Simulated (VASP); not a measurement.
All values below come from PBEsol GGA, VASP's PBE PAW potentials (set 64) (plane waves; VASP 6.6.1).

Gaps are without spin-orbit coupling.

```json
{
 "volume_per_atom": "27.62 Å³/atom",
 "band gap (over mesh and band path)": "5.22 eV",
 "smallest direct gap (over mesh and band path)": "5.34 eV",
 "hill_bulk_modulus": "383 kbar",
 "hill_shear_modulus": "15.2 GPa"
}
```

Task: Which relaxed crystal gives these values?
A. Cl, Cmce (64)
B. WS2, R3m (160)
C. Be3ZnO4, I-42m (121)
D. SrCl2, Fm-3m (225)

Result: D, SrCl2, Fm-3m (225)
